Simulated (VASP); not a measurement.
ZrO2 (space group Fm-3m): the band gap from VASP (plane waves, PAW) at several levels of theory. Gaps are without spin-orbit coupling. Each level names its cell: its own relaxed one, PBE's, or the starting one. A gap is the smallest over the k-mesh and a band path; hybrids may have named points in place of the path, and GW has the mesh alone. mBJ is a potential without an energy functional, so only the levels count.

| level | band gap (eV) |
|---|---|
| PBEsol (own cell) | 3.32 |
| r2SCAN (own cell) | 3.87 |
| mBJ (TB09) (PBE cell) | 4.43 |

The cell of the PBEsol (own cell) run:

```yaml
crystal:
  lattice:
    - [0.00000, 2.53373, 2.53373]
    - [2.53373, 0.00000, 2.53373]
    - [2.53373, 2.53373, 0.00000]
  atoms:
    - { symbol: Zr, position: [0.00000, 0.00000, 0.00000] }
    - { symbol: O, position: [0.25000, 0.25000, 0.25000] }
    - { symbol: O, position: [0.75000, 0.75000, 0.75000] }
```

Only levels that ran to the end are used. Left out are those held back, those with too coarse a band path, GW runs whose mesh misses a band edge, hybrids' fits of cells that aren't cubic and levels without matching references; a question may draw on a part of the rest.

The structure comes from a computed database's ZrO2 entry (Fm-3m); how it stands against other phases isn't given here.
